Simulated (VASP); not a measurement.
CuI (relaxed from the zinc blende structure, space group F-43m) is relaxed at rising pressure, each step from the one before. Symmetry mostly holds the structure type, and other phases were not tried. The mesh follows the cell, and a change of mesh leaves a small step in the series.

```cif
data_CuI
_chemical_formula_sum 'Cu1 I1'
_space_group_name_H-M_alt 'P 1'
_space_group_IT_number 1
_cell_length_a 4.20437
_cell_length_b 4.20437
_cell_length_c 4.20437
_cell_angle_alpha 60.000
_cell_angle_beta 60.000
_cell_angle_gamma 60.000
loop_
_space_group_symop_operation_xyz
  'x, y, z'
loop_
_atom_site_label
_atom_site_type_symbol
_atom_site_fract_x
_atom_site_fract_y
_atom_site_fract_z
_atom_site_occupancy
Cu1 Cu 0.00000 0.00000 0.00000 1
I1 I 0.25000 0.25000 0.25000 1
```

Calculation: PBEsol GGA, VASP's PBE PAW potentials (set 64) (plane waves; VASP 6.6.1). Settings: 500 eV cut-off, 8×8×8 Γ-centred mesh, Gaussian smearing of 0.050 eV, potentials Cu I.

```tsv
P (GPa)	V (Å³/atom)	H − H(0) (eV/atom)	space group	k-mesh
0	26.28	0.000	F-43m	8×8×8
5	24.21	0.785	F-43m	8×8×8
10	22.80	1.517	F-43m	8×8×8
20	20.93	2.876	F-43m	8×8×8
30	19.64	4.140	F-43m	9×9×9
45	18.26	5.910	F-43m	9×9×9
```

Pressures at which the relaxation failed are left out.

The structure was generated: CuI was put into the zinc blende type (F-43m), which need not be its known phase.
